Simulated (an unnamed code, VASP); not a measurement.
# SnTe in two plane-wave programs

Aim: how closely do two programs agree when they are given the same cell, functional and k mesh? The cell is taken from a series of runs on this material, whose earlier steps may have relaxed, scaled, displaced or heated it; both programs get it as it stands.

Calculated with the unnamed code; plane waves, with VASP 6.6.1 beside it; PBE.

**1. Set-up**

The cell holds 4 atoms: 2 Sn and 2 Te. Its edges and angles: a = 4.671 Å, b = 4.545 Å, c = 29.400 Å, α = 90.0°, β = 90.0°, γ = 90.0°. Vacuum lies along c.

**2. The unnamed code: single point, PBE, pair 1**

The unnamed code runs on its PAW soft_1 files.

With cell and atoms fixed, the geometry can't cause a difference; cores, projectors, grids and the points listed under the comparison can.

File input.yaml:

```yaml
crystal:
  lattice:
    - [4.6712448438, 0.0, 0.0]
    - [0.0, 4.5447962522, 0.0]
    - [0.0, 0.0, 29.4]
  atoms:
    - { symbol: Sn, position: [0.0811303308, 0.25, 0.4534961932] }
    - { symbol: Sn, position: [0.5811303308, 0.75, 0.5465038068] }
    - { symbol: Te, position: [0.5288696692, 0.75, 0.447203926] }
    - { symbol: Te, position: [0.0288696692, 0.25, 0.552796074] }
  periodic: [true, true, false]
kpoints:
  mp_grid: { grid: [4, 4, 1] }
  band_path:
    path: [[0, 0, 0], [0.5, 0, 0], [0.5, 0.5, 0], [0, 0.5, 0], [0, 0, 0]]
    npoints: 10
hamiltonian:
  xc: pbe
  pseudopotentials: { kind: paw, paw: { folder: soft_1 } }
scf:
  occupations: { method: fermi_dirac, width: 0.02 }
  n_extra_bands: 5
output:
  eigenvalues: true
  forces: true
  stress: true
  write_density: true
  write_potential: true
  elf: true
  volumetric_format: npy
```

The run is started by

```bash
$ dft run input.yaml --threads 3 --pin off --max-ram 92160MiB --backend cuda --events-out ev --progress --plain --runs-dir out --devices 1 --max-vram 13GiB
```

Numbers of over 12 decimals in the logs are rounded to 6 here.

The program printed:

```text
scf.n_extra_bands = 5 over 30 filled bands (N_el = 60.0): the run solves 35 bands
GPUs: using 1 of 1 available (devices: 1).
Engine: dft, x86_64-unknown-linux-gnu
Pseudopotentials: kind: paw
Pseudopotential: Sn, paw, valence charge 14, recommended cutoff 420 eV (normal), soft_1/Sn.paw
Pseudopotential: Te, paw, valence charge 16, recommended cutoff 420 eV (normal), soft_1/Te.paw
Functional definition: PBE
  parameter kappa = 0.804
  parameter beta = 0.066725
  exchange = pbe_x(kappa = kappa, mu = beta*pi^2/3)
  correlation = pbe_c(beta = beta)
device memory: the entry about to start is reckoned to put 6.3 GiB on a device that reports 33.4 GiB free (of which the cap on the GPU budget leaves the run 13.0 GiB)
GPU FFT provider: cuFFT
GPU libraries: cuBLAS 13.8.2, cuFFT 12.4.0, cuSOLVER 12.3.4
Crystal: 4 atoms, lattice volume = 624.158 Å³
Basis set: ecut = 420 eV, 12183 PW (Γ), exchange–correlation on 64×64×400 points (8 copies of the dense FFT grid, shifted against one another)
Bands: 35, of which v1, the nominal top of the filled ones, is band 30 counted from 1 (29 counted from 0)
Symmetry: 4 space group operations
Space group: Pmn21 (ITA 31), of the structure as read, at distance tolerance 8.5e-5 Å
k-points: 9 of 16 (time reversal used)
Non-local potential: Sn, projectors of the file, l = 0: 2, l = 1: 2, l = 2: 2, l = 3: 1
Non-local potential: Te, projectors of the file, l = 0: 2, l = 1: 2, l = 2: 2, l = 3: 1
PAW form: soft (Blöchl's): semilocal exchange-correlation on the pseudo side does not see the compensation charge
PAW one-centre angular grid: Sn, 590 points (default); XC on 64 Gauss nodes
PAW one-centre angular grid: Te, 590 points (default); XC on 64 Gauss nodes
Initial density: superposition of atomic densities (neutral atoms: chi_scale 0, normalization atom)
Initial wavefunctions: pseudopotential atomic-orbital guess
GPU buffer pool allocated for 204800 grid points (all kernels)
GPU transforms: local potential and band sums: pruned to the plane-wave sphere, on 32×32×200
Functional: x = pbe(κ = 0.804, μ = 0.219515), c = pbe(β = 0.066725)
iter 1 solved again at ethr=1.32e-3 eV; its pass at ethr=3.10e-3 eV (dr2=7.90e-1 eV) is discarded
SCF iter   1: F=—  HF=-26009.792816 eV  |F-HF|=—  |Δ(HF+E_count)|=         —  Δρ=7.57e-3  dr2=7.79e-1  ethr=1.32e-3  ⟨swp⟩=2.0  Hψ=2373  notcnv=0
preconditioner: auto → Resta (q_TF=auto, 1.847 Å⁻¹)  ε∞=1.8  [insulator: Δε(μ)=1.551 eV  Ē_g=7.416 eV  σ=0.020 eV  W_gap=1.00  n_scr=60 (ndim 8)  ℏωp=6.6 eV  f_vac=0.739  D(μ)=0.00/eV (n_scr^D=0)  ε∞_Penn≈1.8  vacuum switching on, ρ_ref=4.0e-3 e/Å³]
SCF iter   2: F=—  HF=-26009.616022 eV  |F-HF|=—  |Δ(HF+E_count)|=   1.77e-1  Δρ=3.47e-3  dr2=7.66e-2  ethr=1.30e-3  ⟨swp⟩=3.6  Hψ=565  notcnv=0  defer=1
SCF iter   3: F=—  HF=-26009.611399 eV  |F-HF|=—  |Δ(HF+E_count)|=   4.62e-3  Δρ=1.50e-3  dr2=1.61e-2  ethr=1.28e-4  ⟨swp⟩=4.0  Hψ=781  notcnv=0  defer=9
SCF iter   4: F=—  HF=-26009.612111 eV  |F-HF|=—  |Δ(HF+E_count)|=   7.12e-4  Δρ=2.44e-4  dr2=4.79e-4  ethr=2.68e-5  ⟨swp⟩=3.0  Hψ=469  notcnv=0  defer=9
SCF iter   5: F=—  HF=-26009.612244 eV  |F-HF|=—  |Δ(HF+E_count)|=   1.33e-4  Δρ=6.42e-5  dr2=3.00e-5  ethr=7.99e-7  ⟨swp⟩=3.9  Hψ=651  notcnv=0  defer=9
SCF iter   6: F=—  HF=-26009.612452 eV  |F-HF|=—  |Δ(HF+E_count)|=   2.08e-4  Δρ=1.51e-5  dr2=1.85e-6  ethr=4.99e-8  ⟨swp⟩=3.6  Hψ=685  notcnv=0  defer=9
SCF iter   7: F=—  HF=-26009.612452 eV  |F-HF|=—  |Δ(HF+E_count)|=   2.75e-7  Δρ=4.42e-6  dr2=3.64e-7  ethr=3.09e-9  ⟨swp⟩=3.1  Hψ=698  notcnv=0  defer=9
SCF iter   8: F=-26009.612452 eV  HF=-26009.612452 eV  |F-HF|=3.50e-8  |Δ(HF+E_count)|=   1.54e-8  Δρ=2.19e-6  dr2=6.26e-8  ethr=1.67e-10  ⟨swp⟩=24.9  Hψ=3481  notcnv=0
SCF 1 converged in 8 iterations: F = -26009.612452 eV  dr2 = 6.26e-8
  greatest PAW one-centre occupation: 0.998 electrons in one spin orbital (limit 2), on the Te atom at site 2 (counted from 0), in its partial waves of l = 2
device memory: the entry about to start is reckoned to put 4.3 GiB on a device that reports 40.4 GiB free (of which the cap on the GPU budget leaves the run 13.0 GiB)
NSCF: frozen V_eff on 41 k-points
SCF converged after 8 iterations
Free energy (F): -26009.612452 eV
Harris-Foulkes:  -26009.612452 eV  (|F-HF|=3.50e-8)
Internal energy: -26009.612452 eV  (E = F + TS)
E sigma→0 (E₀):  -26009.612452 eV
Fermi energy:    -3.836990 eV
--- Per-component energies (eV) ---
  E_band       = -1508.558311
  E_kinetic    = 674.273145
  E_local      = -91037.114443  (includes V_loc(G=0)·N_el)
  E_nonlocal   = 422.045749
  E_hartree    = 45114.631226
  E_xc         = -494.291620
  E_vxc        = -360.654349  (∫ρ·V_xc dr)
  E_paw        = -18079.423794  (= ΣΔE_a)
  E_vpaw       = -1436.397897  (= ΣTr[D̂ρ^β])
  E_aug_tail   = 0.000765  (compensation charges beyond the density's cutoff)
  E_ewald      = 37390.266520
  E_smearing   = -0.000000  (= −TS)
  E_closure    = -0.000000  (closes the sum)
  Σ components = -26009.612452   (vs F -26009.612452, Δ=0.00e0)
--- Forces (eV/Å), atoms counted from 1 ---
  atom   1  Sn     0.00727760    -0.00000000     0.07115266
  atom   2  Sn     0.00727760    -0.00000000    -0.07115266
  atom   3  Te    -0.00728102     0.00000000     0.02504349
  atom   4  Te    -0.00728102     0.00000000    -0.02504349
  max |Σ_I F_I| component: 6.83e-6 eV/Å
--- 2D stress c σ (N/m, compression-positive) ---
       -0.256336      -0.000000       0.000000
       -0.000000      -0.100150      -0.000000
        0.000000       0.000000       0.000000
  P = ½ c Tr σ = -0.1782 N/m
--- Band table (eV; the first three rows and the last of 9) ---
  k-point 0: bands = [... 26 lower, -7.0386, -5.9635, -5.9399, -5.1023, -2.8502, -1.5321 (-1.5321°), -0.9848 (-0.9848°), -0.6819, ... 1 higher]
  k-point 1: bands = [... 26 lower, -6.4543, -5.7469, -5.2800, -4.9969, -2.8429, -2.4214, -2.1943, -1.4360, ... 1 higher]
  k-point 2: bands = [... 26 lower, -5.7901, -5.7901, -4.7580, -4.7580, -3.0855, -3.0855, -2.9465, -2.9465, ... 1 higher]
  k-point 8: bands = [... 26 lower, -7.4439, -7.4439, -5.9875, -5.9875, -1.5827, -1.5827, -0.4034, -0.4034, ... 1 higher]
  ° read free of the cell's end (the report's vacuum.weakly_bound_levels)
```

Elapsed: 13 s, on 1 × NVIDIA H100 80GB HBM3 (shared by up to 6 runs) with 3 threads of AMD EPYC 7R13 (Zen 3), shared host; peak memory 1.2 GiB.

**3. VASP: single point, PBE, pair 1**

The same cell, functional, mesh and smearing now go to VASP, with its own data sets.

Lines of VASP's logs that name or quote its potential files are left out.

File INCAR:

```
SYSTEM = SnTe
PREC = Accurate
ENCUT = 400
EDIFF = 1E-06
NELM = 120
ISMEAR = -1
SIGMA = 0.02
LREAL = .FALSE.
ALGO = Normal
GGA = PE
NBANDS = 26
LORBIT = 11
LWAVE = .FALSE.
LCHARG = .FALSE.
ISIF = 2
LDIPOL = .TRUE.
IDIPOL = 3
DIPOL = 0.5 0.5 0.5
LVHAR = .TRUE.
LASPH = .TRUE.
GGA_COMPAT = .FALSE.
EFERMI = MIDGAP
NELMDL = -8
KPAR = 2
```

File POSCAR:

```
SnTe
1.0
    4.6712448438      0.0000000000      0.0000000000
    0.0000000000      4.5447962522      0.0000000000
    0.0000000000      0.0000000000     29.4000000000
Sn Te
2 2
Direct
    0.0811303308      0.2500000000      0.4534961932
    0.5811303308      0.7500000000      0.5465038068
    0.5288696692      0.7500000000      0.4472039260
    0.0288696692      0.2500000000      0.5527960740
```

File KPOINTS:

```
Automatic mesh
0
Gamma
4 4 1
0 0 0
```

PAW data sets: Sn_d and Te (PBE family, release 64).

The run is started by

```bash
$ mpirun -np 2 vasp_std
```

The program printed:

```text
[banner, memory and clock lines left out]
running    2 mpi-ranks, on    1 nodes
 distrk:  each k-point on    1 cores,    2 groups
 distr:  one band on    1 cores,    1 groups

 POSCAR found type information on POSCAR SnTe
 POSCAR found :  2 types and       4 ions
 LDA part: xc-table for (Slater+PW92), standard interpolation
 POSCAR, INCAR and KPOINTS ok, starting setup
 FFT: planning ... GRIDC
 FFT: planning ... GRID_SOFT
 FFT: planning ... GRID
 WAVECAR not read
 entering main loop
       N       E                     dE             d eps       ncg     rms          rms(c)
DAV:   1     0.234033727682E+03    0.23403E+03   -0.14834E+04   620   0.946E+02
DAV:   2     0.810429798225E+01   -0.22593E+03   -0.22274E+03   578   0.240E+02
DAV:   3    -0.143942219478E+02   -0.22499E+02   -0.22429E+02   620   0.896E+01
DAV:   4    -0.150697881861E+02   -0.67557E+00   -0.67394E+00   632   0.190E+01
DAV:   5    -0.150847392073E+02   -0.14951E-01   -0.14950E-01   640   0.292E+00
DAV:   6    -0.150853782473E+02   -0.63904E-03   -0.63904E-03   714   0.539E-01
DAV:   7    -0.150853915805E+02   -0.13333E-04   -0.13333E-04   696   0.724E-02
DAV:   8    -0.150853920078E+02   -0.42726E-06   -0.42716E-06   608   0.119E-02    0.614E+00
DAV:   9    -0.149151324813E+02    0.17026E+00   -0.40220E-01   526   0.327E+00    0.404E+00
DAV:  10    -0.149028540814E+02    0.12278E-01   -0.26615E-01   574   0.206E+00    0.619E-01
DAV:  11    -0.148938605716E+02    0.89935E-02   -0.43692E-02   486   0.117E+00    0.649E-01
DAV:  12    -0.148944956591E+02   -0.63509E-03   -0.33636E-03   524   0.241E-01    0.616E-01
DAV:  13    -0.148980784778E+02   -0.35828E-02   -0.10349E-02   564   0.555E-01    0.145E+00
DAV:  14    -0.148921383307E+02    0.59401E-02   -0.42923E-02   512   0.116E+00    0.872E-01
[...]
DAV:  25    -0.148916305075E+02   -0.63633E-04   -0.17563E-05   440   0.241E-02    0.115E-02
DAV:  26    -0.148916564166E+02   -0.25909E-04   -0.39071E-06   476   0.801E-03    0.203E-03
DAV:  27    -0.148916869583E+02   -0.30542E-04   -0.15780E-06   386   0.525E-03    0.968E-03
DAV:  28    -0.148916981849E+02   -0.11227E-04   -0.31042E-07   354   0.192E-03    0.513E-03
DAV:  29    -0.148917095245E+02   -0.11340E-04   -0.37880E-07   334   0.152E-03    0.154E-03
DAV:  30    -0.148917148625E+02   -0.53380E-05   -0.14797E-07   358   0.923E-04    0.140E-03
DAV:  31    -0.148917167979E+02   -0.19354E-05   -0.37607E-08   330   0.767E-04    0.459E-04
DAV:  32    -0.148917176640E+02   -0.86617E-06   -0.15033E-08   318   0.410E-04
   1 F= -.14891718E+02 E0= -.14891718E+02  d E =-.857390E-17
```

From OUTCAR (step 3):

```text
ion  position               nearest neighbor table
   1  0.081  0.250  0.453-   4 2.93   3 3.09   3 3.09   3 3.44   3 3.44
   2  0.581  0.750  0.547-   3 2.93   4 3.09   4 3.09   4 3.44   4 3.44
   3  0.529  0.750  0.447-   2 2.93   1 3.09   1 3.09   1 3.44   1 3.44
   4  0.029  0.250  0.553-   1 2.93   2 3.09   2 3.09   2 3.44   2 3.44

  LATTYP: Found a simple orthorhombic cell.
 ALAT       =     4.5447962522
 B/A-ratio  =     1.0278227196
 C/A-ratio  =     6.4689368606

 Subroutine GETGRP returns: Found  4 space group operations
 (whereof  1 operations were pure point group operations)

The static configuration has the point symmetry C_1 .
 The point group associated with its full space group is C_2v.

 Found      9 irreducible k-points:

   k-points           NKPTS =      9   k-points in BZ     NKDIM =      9   number of bands    NBANDS=     26

   dimension x,y,z NGX =    30 NGY =   30 NGZ =  192
   dimension x,y,z NGXF=    60 NGYF=   60 NGZF=  384

   ENCUT  =  400.0 eV  29.40 Ry    5.42 a.u.   7.62  7.41 47.94*2*pi/ulx,y,z

   NELECT =      40.0000    total number of electrons

 k-points in reciprocal lattice and weights: Automatic mesh
   0.00000000  0.00000000  0.00000000       0.062
   0.25000000  0.00000000  0.00000000       0.125
   0.50000000  0.00000000  0.00000000       0.062
   0.00000000  0.25000000  0.00000000       0.125
   0.25000000  0.25000000  0.00000000       0.250
   0.50000000  0.25000000  0.00000000       0.125
   0.00000000  0.50000000  0.00000000       0.062
   0.25000000  0.50000000  0.00000000       0.125
   0.50000000  0.50000000  0.00000000       0.062

 dipolmoment           0.000000      0.000000      0.000000 electrons x Angstroem

 average (electrostatic) potential at core
       1-109.1901       2-109.1901       3 -96.2872       4 -96.2872

 E-fermi :  -1.6962

 k-point     1 :       0.0000    0.0000    0.0000
  band No.  band energies     occupation
    ...
     16      -4.9784      2.00000
     17      -4.8983      2.00000
     18      -3.8178      2.00000
     19      -3.7958      2.00000
     20      -2.9516      2.00000
     21      -0.7086      0.00000
     22       0.6019      0.00000
     23       1.1496      0.00000
     24       1.4562      0.00000
     25       1.6417      0.00000
    ...

 k-point     2 :       0.2500    0.0000    0.0000
  band No.  band energies     occupation
    ...
     16      -4.4942      2.00000
     17      -4.2399      2.00000
     18      -3.5200      2.00000
     19      -3.1851      2.00000
     20      -2.7632      2.00000
     21      -0.6902      0.00000
     22      -0.2507      0.00000
     23      -0.0104      0.00000
     24       0.7301      0.00000
     25       0.9142      0.00000
    ...

 k-point     3 :       0.5000    0.0000    0.0000
  band No.  band energies     occupation
    ...
     16      -4.4344      2.00000
     17      -3.5752      2.00000
     18      -3.5752      2.00000
     19      -2.4507      2.00000
     20      -2.4507      2.00000
     21      -0.8696      0.00000
     22      -0.8696      0.00000
     23      -0.6731      0.00000
     24      -0.6731      0.00000
     25       0.0899      0.00000
    ...

  Total       -0.3732723     -0.1559255     -0.2461603      0.0000000      0.0000000      0.0000000
  in kB       -0.9581685     -0.4002518     -0.6318795      0.0000000      0.0000000      0.0000000
  external PRESSURE =      -0.6634333 kB  Pullay stress =       0.0000000 kB

  energy-cutoff  :      400.00
  volume of cell :      624.16
      direct lattice vectors                 reciprocal lattice vectors
     4.671244844  0.000000000  0.000000000     0.214075698  0.000000000  0.000000000
     0.000000000  4.544796252  0.000000000     0.000000000  0.220031866  0.000000000
     0.000000000  0.000000000 29.400000000     0.000000000  0.000000000  0.034013605

 POSITION                                       TOTAL-FORCE (eV/Angst)
 -----------------------------------------------------------------------------------
      0.37898      1.13620     13.33279         0.001203      0.000000      0.059045
      2.71460      3.40860     16.06721         0.001203      0.000000     -0.059045
      2.47048      3.40860     13.14780        -0.001203      0.000000      0.014137
      0.13486      1.13620     16.25220        -0.001203     -0.000000     -0.014137
 -----------------------------------------------------------------------------------
    total drift:                               -0.000629      0.000000     -0.000010

  FREE ENERGIE OF THE ION-ELECTRON SYSTEM (eV)
  ---------------------------------------------------
  free  energy   TOTEN  =       -14.8917176640 eV

  energy  without entropy=      -14.8917176640  energy(sigma->0) =      -14.89171766

 vacuum level on the upper side and lower side of the slab         2.146         2.146

 total charge
# of ion       s       p       d       tot
------------------------------------------
    1        1.358   0.746   9.971  12.076
    2        1.358   0.746   9.971  12.076
    3        1.384   1.962   0.022   3.369
    4        1.384   1.962   0.022   3.369
--------------------------------------------------
tot          5.485   5.416  19.987  30.889

[... 3 further parts left out ...]
```

**4. Comparison**

Known differences besides the potentials themselves: the unnamed code cuts the interaction across the vacuum, VASP repeats the sheet with a dipole correction (LDIPOL); the data sets hold 60 valence electrons in the unnamed code (on its PAW soft_1 files) and 40 in VASP; the cutoff is 420 eV in the unnamed code and 400 eV in VASP. Total energies have different zeros and are not compared.

The two programs side by side:

```csv
quantity,unnamed code,VASP,difference
gap on the k mesh (eV),1.507,1.509,-0.002
```

Forces (eV/Å; atoms numbered as in POSCAR):

```csv
atom,"unnamed code x, y, z","VASP x, y, z"
Sn1,"0.007, 0.000, 0.071","0.001, 0.000, 0.059"
Sn2,"0.007, 0.000, -0.071","0.001, 0.000, -0.059"
Te3,"-0.007, 0.000, 0.025","-0.001, 0.000, 0.014"
Te4,"-0.007, 0.000, -0.025","-0.001, 0.000, -0.014"
```

The forces differ by 7.5 meV/Å r.m.s., which is 30.3 % of the r.m.s. force of 0.025 eV/Å (both taken over all components). A gap on the mesh is an upper bound, since the band edges may lie between its points. Where the cell holds vacuum, a pressure given here is an average over it and none of the material.

**5. The unnamed code: single point, PBE, pair 2**

With cell and atoms fixed, the geometry can't cause a difference; cores, projectors, grids and the points listed under the comparison can. This pair takes another cell of the material, with 8 atoms against 4 for the pair before.

The cell is taken from a series of runs on this material, whose earlier steps may have relaxed, scaled, displaced or heated it; both programs get it as it stands.

File input.yaml:

```yaml
crystal:
  lattice:
    - [4.6996032096, 0.0, 0.0]
    - [0.0, 4.544719793, 0.0]
    - [0.0, 0.0, 41.6]
  atoms:
    - { symbol: Sn, position: [0.0794067284, 0.25, 0.3905027063] }
    - { symbol: Sn, position: [0.5813456068, 0.75, 0.4603945484] }
    - { symbol: Te, position: [0.5175061868, 0.75, 0.3897058826] }
    - { symbol: Te, position: [0.0158126123, 0.25, 0.4604911314] }
    - { symbol: Sn, position: [0.9205932716, 0.75, 0.6094972937] }
    - { symbol: Sn, position: [0.4186543932, 0.25, 0.5396054516] }
    - { symbol: Te, position: [0.4824938132, 0.25, 0.6102941174] }
    - { symbol: Te, position: [0.9841873877, 0.75, 0.5395088686] }
  periodic: [true, true, false]
kpoints:
  mp_grid: { grid: [6, 6, 1] }
hamiltonian:
  xc: pbe
  pseudopotentials: { kind: paw, paw: { folder: soft_1 } }
scf:
  occupations: { method: fixed }
  n_extra_bands: 6
output:
  eigenvalues: true
  forces: true
  stress: true
  band_densities: [{ e_range: [-0.08, 0] }, { e_range: [0.65, 0.78] }]
  volumetric_format: npy
```

The run is started by

```bash
$ dft run input.yaml --threads 3 --pin off --max-ram 92160MiB --backend cuda --events-out ev --progress --plain --runs-dir out --devices 1 --max-vram 13GiB
```

The program printed:

```text
[...]
GPUs: using 1 of 1 available (devices: 1).
[...]
GPU FFT provider: cuFFT
GPU libraries: cuBLAS 13.8.2, cuFFT 12.4.0, cuSOLVER 12.3.4
Crystal: 8 atoms, lattice volume = 888.509 Å³
Basis set: ecut = 420 eV, 17335 PW (Γ), exchange–correlation on 64×64×576 points (8 copies of the dense FFT grid, shifted against one another)
[...]
k-point 15: bands = [... 56 lower, -6.0325, -6.0325, -5.7972, -5.7972, -1.8441, -1.8441, -1.7086, -1.7086, ... 2 higher]
  ° read free of the cell's end (the report's vacuum.weakly_bound_levels)
--- Band densities, each state counted as filled ---
  window                                       electrons  max residual (eV)  cut levels
  e_range: [-0.08, 0]                           0.111111             2.2e-6           0
  e_range: [0.65, 0.78]                         0.000000                  -           0
[key lines of the parts left out:]
SCF converged after 10 iterations
Free energy (F): -52019.272873 eV
Fermi energy:    -4.398977 eV
P = ½ c Tr σ = -0.0012 N/m
```

It took 21 s on 1 × NVIDIA H100 80GB HBM3 (shared by up to 6 runs) with 3 threads of AMD EPYC 7R13 (Zen 3), shared host; peak memory 1.4 GiB.

(Continued in part 2 of 2.)

[Lines on the potential files, build, host, timing and source positions are cut from VASP's logs without a mark.]

[Logs are printed without paths, hosts, clocks, repeated set-up lines and the standing remarks that a program may print on its own settings, such as how far it seeks lower states.]

[Hosts, paths, dates, database ids (printed as entryN), source tags and the programs' standing remarks are cut or masked in the printed files.]

[VASP runs that did not converge can be left out without a line of their own.]
